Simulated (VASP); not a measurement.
VASP ran on this input.

### INCAR
```
SYSTEM = As
PREC = Accurate
ENCUT = 400
EDIFF = 1E-6
NELM = 100
ALGO = Normal
LREAL = .FALSE.
LASPH = .TRUE.
ISMEAR = 1
SIGMA = 0.1
GGA = PE
LMAXMIX = 4
LWAVE = .FALSE.
LCHARG = .FALSE.
ISIF = 2
IBRION = 2
NSW = 40
EDIFFG = 0.01
```

File POSCAR:
```
As
1
    3.6803640000    -1.8800000000     0.0000000000
    3.6803640000     1.8800000000     0.0000000000
    2.7200240000     0.0000000000     3.1114220000
As
2
Direct
  0.2300048629   0.2566006076   0.2270000000
  0.7730000000   0.7730000000   0.7730000000
```

### KPOINTS
```
Automatic mesh
0
Gamma
9 9 9
0 0 0
```

POTCAR, in this order: As (PBE.64 set). Program: vasp_std.

Output

**standard output**
```
 POSCAR found type information on POSCAR As
 POSCAR found :  1 types and       2 ions
 Reading from existing POTCAR
 Reading from existing POTCAR
 LDA part: xc-table for (Slater+PW92), standard interpolation
 POSCAR, INCAR and KPOINTS ok, starting setup
 WAVECAR not read
 entering main loop
       N       E                     dE             d eps       ncg     rms          rms(c)
DAV:   1     0.250524219985E+02    0.25052E+02   -0.37754E+03  6578   0.751E+02
DAV:   2    -0.832006968325E+01   -0.33372E+02   -0.32338E+02 10225   0.112E+02
DAV:   3    -0.930179909790E+01   -0.98173E+00   -0.97795E+00  7572   0.231E+01
DAV:   4    -0.930664051603E+01   -0.48414E-02   -0.48391E-02  8216   0.172E+00
DAV:   5    -0.930665302296E+01   -0.12507E-04   -0.12506E-04  7448   0.755E-02    0.309E+00
DAV:   6    -0.930270683444E+01    0.39462E-02   -0.28823E-03  7062   0.488E-01    0.185E+00
DAV:   7    -0.930064271948E+01    0.20641E-02   -0.73657E-03  6652   0.772E-01    0.942E-02
DAV:   8    -0.930081072981E+01   -0.16801E-03   -0.20859E-04  7132   0.116E-01    0.163E-02
DAV:   9    -0.930083039529E+01   -0.19665E-04   -0.19287E-05  7759   0.383E-02    0.571E-03
DAV:  10    -0.930083091752E+01   -0.52223E-06   -0.25287E-06  6892   0.115E-02
   1 F= -.93008309E+01 E0= -.93006931E+01  d E =-.930083E+01
 curvature:   0.00 expect dE= 0.000E+00 dE for cont linesearch  0.000E+00
 trial: gam= 0.00000 g(F)=  0.352E-01 g(S)=  0.000E+00 ort = 0.000E+00 (trialstep = 0.100E+01)
 search vector abs. value=  0.352E-01
 bond charge predicted
       N       E                     dE             d eps       ncg     rms          rms(c)
DAV:   1    -0.932559021775E+01   -0.24760E-01   -0.91062E-01  6856   0.589E+00    0.275E-01
DAV:   2    -0.932726211870E+01   -0.16719E-02   -0.24652E-02  7883   0.118E+00    0.833E-02
DAV:   3    -0.932718158081E+01    0.80538E-04   -0.31372E-04  7718   0.127E-01    0.381E-02
DAV:   4    -0.932717620535E+01    0.53755E-05   -0.57863E-05  7905   0.486E-02    0.106E-02
DAV:   5    -0.932717844559E+01   -0.22402E-05   -0.19532E-06  5757   0.120E-02    0.278E-03
DAV:   6    -0.932717861525E+01   -0.16966E-06   -0.20684E-07  3390   0.347E-03
   2 F= -.93271786E+01 E0= -.93271558E+01  d E =-.263477E-01
 trial-energy change:   -0.026348  1 .order   -0.025676   -0.035217   -0.016134
 step:   1.6290(harm=  1.8455)  dis= 0.04511  next Energy=    -9.332420 (dE=-0.316E-01)
 bond charge predicted
       N       E                     dE             d eps       ncg     rms          rms(c)
DAV:   1    -0.933167175702E+01   -0.44933E-02   -0.35056E-01  6878   0.371E+00    0.164E-01
DAV:   2    -0.933228296806E+01   -0.61121E-03   -0.97865E-03  7867   0.743E-01    0.469E-02
DAV:   3    -0.933225595569E+01    0.27012E-04   -0.14028E-04  7724   0.834E-02    0.223E-02
DAV:   4    -0.933225635174E+01   -0.39605E-06   -0.24506E-05  8244   0.319E-02    0.687E-03
DAV:   5    -0.933225780373E+01   -0.14520E-05   -0.13130E-06  4323   0.950E-03    0.183E-03
DAV:   6    -0.933225794628E+01   -0.14255E-06   -0.11477E-07  3328   0.286E-03
   3 F= -.93322579E+01 E0= -.93321998E+01  d E =-.314270E-01
 curvature:  -0.86 expect dE=-0.185E-02 dE for cont linesearch -0.318E-05
 trial: gam= 0.07103 g(F)=  0.214E-02 g(S)=  0.000E+00 ort =-0.361E-03 (trialstep = 0.113E+01)
 search vector abs. value=  0.227E-02
 reached required accuracy - stopping structural energy minimisation
```

File OUTCAR:
```
------------------------ aborting loop because EDIFF is reached ----------------------------------------
  FORCE on cell =-STRESS in cart. coord.  units (eV):
  Direction    XX          YY          ZZ          XY          YZ          ZX
  --------------------------------------------------------------------------------------
  Total        0.4761755      0.9455488      0.8992386     -0.1281613     -0.0965780     -0.0073453
  in kB       17.7190350     35.1849562     33.4616989     -4.7690301     -3.5937798     -0.2733262
  external PRESSURE =      28.7885634 kB  Pullay stress =       0.0000000 kB
  volume of cell :       43.06
      direct lattice vectors                 reciprocal lattice vectors
     3.680364000 -1.880000000  0.000000000     0.135856127 -0.265957447 -0.118766251
     3.680364000  1.880000000  0.000000000     0.135856127  0.265957447 -0.118766251
     2.720024000  0.000000000  3.111422000     0.000000000  0.000000000  0.321396455
 POSITION                                       TOTAL-FORCE (eV/Angst)
 -----------------------------------------------------------------------------------
      2.36322      0.03570      0.70241         0.033095     -0.109696      0.095189
      7.83753      0.01430      2.40902        -0.033095      0.109696     -0.095189
 -----------------------------------------------------------------------------------
    total drift:                                0.000001      0.000001     -0.000000
  FREE ENERGIE OF THE ION-ELECTRON SYSTEM (eV)
  ---------------------------------------------------
  free  energy   TOTEN  =        -9.3322579463 eV

  energy  without entropy=       -9.3320836493  energy(sigma->0) =       -9.33219985

 reached required accuracy - stopping structural energy minimisation
```
(Selected blocks of OUTCAR.)

The run ends quietly. Is anything wrong with it?

The cause: EDIFFG is positive, so the stop tests the energy change and not the forces. The run ends without an error. Against the sound run, the energy per atom (σ→0) rises by 0.001 eV/atom; the pressure rises by 0.17 GPa; the largest force rises by 0.147 eV/Å. To mend it, set EDIFFG = -0.01.

The mended run (PBE GGA, plane waves, VASP's PBE PAW potentials (set 64)) converges, and its OSZICAR ends with
```
   6 F= -.93342319E+01 E0= -.93341850E+01  d E =-.271804E-04
```

The compound is As in the a7 structure. In the starting cell atoms are displaced from their ideal sites.
